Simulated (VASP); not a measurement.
# Cd2SeS (CuAu-ordered zincblende type (invented)) (Pmm2) in VASP: a series of runs, part 2 of 2

VASP 6.6.1. Earlier steps stand in the parts before.

## 3. Relaxation of the atoms, PBE (strain xx of +0.005)

File INCAR:

```
  PREC = Accurate
  ENCUT = 520
  EDIFF = 1E-6
  ISMEAR = 0
  SIGMA = 0.01
  LREAL = F
  LASPH = T
  NELM = 60
  ALGO = Normal
  ISIF = 2
  LWAVE = F
  LCHARG = F
  GGA = PE
  IBRION = 2
  NSW = 50
  EDIFFG = -0.002
```

File KPOINTS:

```
Automatic mesh
0
Gamma
  4 4 4
```

File POSCAR:

```
Cd2SeS
1.0
    4.3058585408      0.0000000000      0.0000000000
    0.0000000000      4.2844363590      0.0000000000
    0.0000000000      0.0000000000      6.0583521140
S Se Cd
1 1 2
Direct
    0.0000000000      0.0000000000      0.0000000000
    0.5000000000      0.5000000000      0.5000000000
    0.0000000000      0.5000000000      0.2379722361
    0.5000000000      0.0000000000      0.7620277639
```

Potentials or basis: VASP PAW PBE potentials, release 64 (S, Se, Cd).

Run with:

```console
cat potpaw_PBE.64/S/POTCAR potpaw_PBE.64/Se/POTCAR potpaw_PBE.64/Cd/POTCAR > POTCAR
mpirun -np 1 vasp_std > vasp.out
```

OUTCAR:

```text
PREC = Accurate
   ENCUT = 520
   EDIFF = 1E-6
   ISMEAR = 0
   LREAL = F
   LASPH = T
   NELM = 60
   ISIF = 2
   GGA = PE
   IBRION = 2
   NSW = 50
   EDIFFG = -0.002

 ion  position               nearest neighbor table
   1  0.000  0.000  0.000-   3 2.58   3 2.58   4 2.59   4 2.59
   2  0.500  0.500  0.500-   4 2.67   4 2.67   3 2.67   3 2.67
   3  0.000  0.500  0.238-   1 2.58   1 2.58   2 2.67   2 2.67
   4  0.500  0.000  0.762-   1 2.59   1 2.59   2 2.67   2 2.67

  LATTYP: Found a simple orthorhombic cell.
 ALAT       =     4.2844363590
 B/A-ratio  =     1.0050000000
 C/A-ratio  =     1.4140371350

  Lattice vectors:

 A1 = (   0.0000000000,  -4.2844363590,   0.0000000000)
 A2 = (   4.3058585408,   0.0000000000,   0.0000000000)
 A3 = (   0.0000000000,   0.0000000000,   6.0583521140)

Analysis of symmetry for initial positions (statically):
=====================================================================
 Subroutine PRICEL returns:
 Original cell was already a primitive cell.

 Routine SETGRP: Setting up the symmetry group for a
 simple orthorhombic supercell.
[... 171 lines left out ...]

  energy without entropy =      -11.59570465  energy(sigma->0) =      -11.59570465

------------------------ aborting loop because EDIFF is reached ----------------------------------------

  FORCE on cell =-STRESS in cart. coord.  units (eV):
  Direction    XX          YY          ZZ          XY          YZ          ZX
  --------------------------------------------------------------------------------------
  -------------------------------------------------------------------------------------
  Total       -0.0405068      0.2496789      0.0303453      0.0000000      0.0000000      0.0000000
  in kB       -0.5806709      3.5791873      0.4350042      0.0000000      0.0000000      0.0000000
  external PRESSURE =       1.1445069 kB  Pullay stress =       0.0000000 kB
[... 139 lines left out ...]
--------------------------------------- Ionic step        5  -------------------------------------------

 number of electron      35.9999993 magnetization

 Free energy of the ion-electron system (eV)
  ---------------------------------------------------
  ext. energy  EPLUGINS =         0.00000000
  ---------------------------------------------------
  free energy    TOTEN  =       -11.59586036 eV

  energy without entropy =      -11.59586036  energy(sigma->0) =      -11.59586036

 E-fermi :   0.8226     XC(G=0):  -8.7608

 val. band max:        0.7321338022   @ k =   0.0000   0.0000   0.0000
 cond. band min:       1.4191176339   @ k =   0.0000   0.0000   0.0000
 fundamental gap:      0.6869838317
 Fermi energy:         0.8226142527

 k-point     1 :       0.0000    0.0000    0.0000
  band No.  band energies     occupation
      1     -11.4825      2.00000
      2     -11.0171      2.00000
      3      -6.9836      2.00000
      4      -6.9820      2.00000
      5      -6.9791      2.00000
      6      -6.8004      2.00000
[... 589 lines left out ...]
     21       6.3025      0.00000
     22       6.3986      0.00000

 [... further k-points ...]
[... 5 lines left out ...]
  --------------------------------------------------------------------------------------
  -------------------------------------------------------------------------------------
  Total        0.0180518      0.1844459      0.0278799      0.0000000      0.0000000      0.0000000
  in kB        0.2587751      2.6440612      0.3996623      0.0000000      0.0000000      0.0000000
  external PRESSURE =       1.1008329 kB  Pullay stress =       0.0000000 kB
[... 19 lines left out ...]
  FREE ENERGIE OF THE ION-ELECTRON SYSTEM (eV)
  ---------------------------------------------------
  free  energy   TOTEN  =       -11.5958603553 eV

  energy  without entropy=      -11.5958603553  energy(sigma->0) =      -11.59586036

 reached required accuracy - stopping structural energy minimisation
```

CONTCAR:

```text
Cd2SeS
   1.00000000000000
     4.3058585408000001    0.0000000000000000    0.0000000000000000
     0.0000000000000000    4.2844363589999999    0.0000000000000000
     0.0000000000000000    0.0000000000000000    6.0583521139999998
  S               Se              Cd
     1     1     2
Direct
     0.0000000000000000    0.0000000000000000    0.9995293370894600
     0.5000000000000000    0.5000000000000000    0.4994758859790895
     0.0000000000000000    0.5000000000000000    0.2385290669878845
     0.5000000000000000    0.0000000000000000    0.7624657099435660

  0.00000000E+00  0.00000000E+00  0.00000000E+00
  0.00000000E+00  0.00000000E+00  0.00000000E+00
  0.00000000E+00  0.00000000E+00  0.00000000E+00
  0.00000000E+00  0.00000000E+00  0.00000000E+00
```

Run time: 3.5 min. Hardware: 1 thread of AMD EPYC 7R13, shared host; peak memory 0.22 GiB.

What came out:

```yaml
Free_energy: -11.5959 eV
Energy_gained_by_relaxing: 0.0 meV/atom
Ionic_steps: 5
Pressure_after_relaxing: 0.1 GPa
Band_gap_on_the_k_mesh: 0.69 eV, direct
```

Stress tensor (GPa, compression positive):
```
0.03 0.00 0.00
0.00 0.26 0.00
0.00 0.00 0.04
```

Step by step:
```
step  energy change (eV)  largest force (eV/Å)  pressure (GPa)
   1              0.0000                0.0284            0.11
   2             -0.0001                0.0168            0.11
   3             -0.0002                0.0022            0.11
   4             -0.0002                0.0021            0.11
   5             -0.0002                0.0009            0.11
```

Final structure:
```
CELL_PARAMETERS angstrom
4.30586 0.00000 0.00000
0.00000 4.28444 0.00000
0.00000 0.00000 6.05835
ATOMIC_POSITIONS crystal
S 0.00000 0.00000 0.99953
Se 0.50000 0.50000 0.49948
Cd 0.00000 0.50000 0.23853
Cd 0.50000 0.00000 0.76247
```

Caveat: the cell differs from its parent crystal (strain xx of +0.005).
